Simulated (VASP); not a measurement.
VASP runs on CdTe (zinc blende) share one base input (PBE GGA, plane waves, VASP's PBE PAW potentials (set 64)) and change the settings named in each case.

INCAR:
```
SYSTEM = CdTe
PREC = Accurate; ENCUT = 400; LREAL = .FALSE.
LASPH = .TRUE.
EDIFF = 1E-6; NELM = 100; ALGO = Normal
LMAXMIX = 4
ISMEAR = 0; SIGMA = 0.05
GGA = PE
ISIF = 2
LWAVE = .FALSE.; LCHARG = .FALSE.
```

**KPOINTS**
```
K-points
0
gamma
6 6 6
0 0 0
```

File POSCAR:
```
CdTe
1
    0.0000000000     3.2400000000     3.2400000000
    3.2400000000     0.0000000000     3.2400000000
    3.2400000000     3.2400000000     0.0000000000
Cd Te
1 1
Direct
  0.0000000000   0.0000000000   0.0000000000
  0.2500000000   0.2500000000   0.2500000000
```

POTCAR, in this order: Cd Te (PBE.64 set). Program: vasp_std.

```csv
change,E(σ→0) (eV/atom),gap on the mesh (eV),−TS (eV)
base run,-2.3838,0.77,0.0000
NELECT = 17.5,-2.8531,0.00,-0.0024
NELECT = 17.9,-2.4929,0.00,-0.0021
NELECT = 17.98,-2.4073,0.00,-0.0003
NELECT = 18.02,-2.3470,0.00,-0.0006
NELECT = 18.1,?,0.00,-0.0015
NELECT = 18.5,-1.2323,0.00,-0.0051
```

### Question
Fill in the missing entry.

### Answer

- NELECT = 18.1, E(σ→0) (eV/atom): -2.1797

Charged cells carry a uniform compensating background. Their energies depend on where the zero of the potential is put, so they don't show which charge is more stable. Their gap of zero means that the Fermi level lies in a partly filled band, not that the valence and conduction bands have met. The 6×6×6 mesh is coarse for such small changes in filling, and −TS in particular hangs on it. Unless said otherwise, spin-orbit coupling is left out, though it shifts the bands of the heavy elements here.

Left out are runs that ran out of time, are held back, or changed the cell or the kind of run, fixed moments of cells without a moment, rows past the twelfth, gaps on odd meshes, pressures of charged cells and columns that move by less than the noise.

The compound is CdTe in the zinc blende structure. The cell was not relaxed at this level.
